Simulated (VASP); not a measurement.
OSZICAR of a VASP run on BaF₂ (fluorite):

File OSZICAR:
```
       N       E                     dE             d eps       ncg     rms          rms(c)
DAV:   1     0.155923059792E+03    0.15592E+03   -0.13352E+04   256   0.140E+03
DAV:   2    -0.124800134291E+02   -0.16840E+03   -0.16360E+03   328   0.281E+02
DAV:   3    -0.188042718229E+02   -0.63243E+01   -0.63191E+01   320   0.659E+01
DAV:   4    -0.189171030473E+02   -0.11283E+00   -0.11281E+00   368   0.735E+00
DAV:   5    -0.189215426152E+02   -0.44396E-02   -0.44396E-02   328   0.100E+00    0.845E+00
DAV:   6    -0.171059566229E+02    0.18156E+01   -0.10237E+01   256   0.246E+01    0.417E+00
DAV:   7    -0.171002459328E+02    0.57107E-02   -0.35915E-01   360   0.547E+00    0.209E+00
DAV:   8    -0.171177840142E+02   -0.17538E-01   -0.58720E-02   272   0.296E+00    0.281E-01
DAV:   9    -0.171266162905E+02   -0.88323E-02   -0.14904E-02   312   0.876E-01    0.150E-01
DAV:  10    -0.171293195911E+02   -0.27033E-02   -0.41402E-03   272   0.457E-01    0.420E-02
DAV:  11    -0.171293087163E+02    0.10875E-04   -0.36805E-04   336   0.148E-01    0.189E-02
DAV:  12    -0.171293295908E+02   -0.20875E-04   -0.68560E-05   256   0.609E-02    0.267E-03
DAV:  13    -0.171293299292E+02   -0.33839E-06   -0.11755E-06   264   0.850E-03
   1 F= -.17129330E+02 E0= -.17129330E+02  d E =-.621649E-11
```

**Question.** Which electronic solver shows in the log?

**Answer.** It is blocked Davidson (ALGO = Normal, or the opening steps of other solvers). The INCAR had ALGO = Normal.

**Question.** Can the final energy be trusted as converged?

**Answer.** The run converged. It stopped with EDIFF = 1E-6, NELM = 100 (PBE GGA, plane waves, VASP's PBE PAW potentials (set 64)).

The compound is BaF2 in the fluorite structure. It was relaxed first. The k-mesh is coarse (spacing up to 0.43 per Å, 2π included), so the numbers may not be converged in it.
